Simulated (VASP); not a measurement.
Set up this calculation in VASP 6.6.1, as the native input.

```
Task                   : single point
Functional             : PBEsol
Potentials or basis    : VASP PAW PBE potentials, release 64 (Pa, Te)
Cutoff                 : 520 eV
k mesh                 : 6 × 6 × 6
Occupations            : gaussian, width 0.05 eV
Spin                   : collinear spin, typed start
Starting moments       : [2.0, 0.0] μB
Dipole correction      : no
Further INCAR settings : ALGO = Normal; EDIFF = 1e-07; NBANDS = 20
```

The structure of PaTe lies in POSCAR:

```
PaTe
1.0
    3.9682879170      0.0000000000      0.0000000000
    0.0000000000      3.9682879170      0.0000000000
    0.0000000000      0.0000000000      3.9682879170
Pa Te
1 1
Direct
    0.0000000000      0.0000000000      0.0000000000
    0.5000000000      0.5000000000      0.5000000000
```

The cell comes from a database or a generator and needn't be the stable form of this composition.

One way to write it, as run:

INCAR

```
PREC = Accurate
ENCUT = 520
EDIFF = 1E-7
ISMEAR = 0
SIGMA = 0.05
LREAL = F
LASPH = T
NELM = 150
ALGO = Normal
ISIF = 2
LWAVE = F
LCHARG = F
ISPIN = 2
MAGMOM = 2 0
LORBIT = 11
LMAXMIX = 6
GGA = PS
NBANDS = 20
```

KPOINTS

```
Automatic mesh
0
Gamma
  6 6 6
```

Potentials or basis: VASP PAW PBE potentials, release 64 (Pa, Te).

The run is started by

```bash
$ cat potpaw_PBE.64/Pa/POTCAR potpaw_PBE.64/Te/POTCAR > POTCAR
$ mpirun -np 1 vasp_std > vasp.out
```

It gave:

```json
{"Pressure": "-13.1 GPa", "Band gap on the k mesh": "none (metal or under the smearing width)", "Net moment": "1.80 μB per cell", "Site moments": "Pa +1.44; Te -0.04 μB", "Valence electrons inside the program's atomic spheres": "Pa 10.36; Te 3.37"}
```

Caveat: the PAW data sets were made with another functional, which shifts forces and pressure a little; spin-orbit coupling is left out, which moves the levels of the heavy elements.

Run time: 33 s on 1 thread of AMD EPYC 9R45 (Zen 5) (shared host), peak memory 0.19 GiB.
